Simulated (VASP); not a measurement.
A cell of InN (zinc blende) near equilibrium:

```yaml
crystal:
  lattice:
    - [0.00000, 2.52605, 2.52605]
    - [2.52605, 0.00000, 2.52605]
    - [2.52605, 2.52605, 0.00000]
  atoms:
    - { symbol: In, position: [0.00000, 0.00000, 0.00000] }
    - { symbol: N, position: [0.25000, 0.25000, 0.25000] }
```

All values below come from PBE GGA, VASP's PBE PAW potentials (set 64) (plane waves; VASP).

| run | ΔE (meV/atom) | σxx | σyy | σzz | largest shear component, with its sign (GPa) | largest force (eV/Å) |
|---|---|---|---|---|---|---|
| as it is | 0.0 | -0.08 | -0.08 | -0.08 | 0.00 | 0.000 |
| after one change | 83.7 | -0.16 | 3.08 | 3.08 | 7.94 | 1.633 |
Stress is in GPa, positive when the cell is compressed.

Q: What was changed between the two runs?
A. isotropic strain of -0.5 %
B. isotropic strain of +4.0 %
C. atom 1 (In) moved by 0.200 Å along x
D. biaxial strain of +2.0 % in the xy plane

A: C, atom 1 (In) moved by 0.200 Å along x

The compound is InN in the zinc blende structure, a metastable form; wurtzite is the usual one.
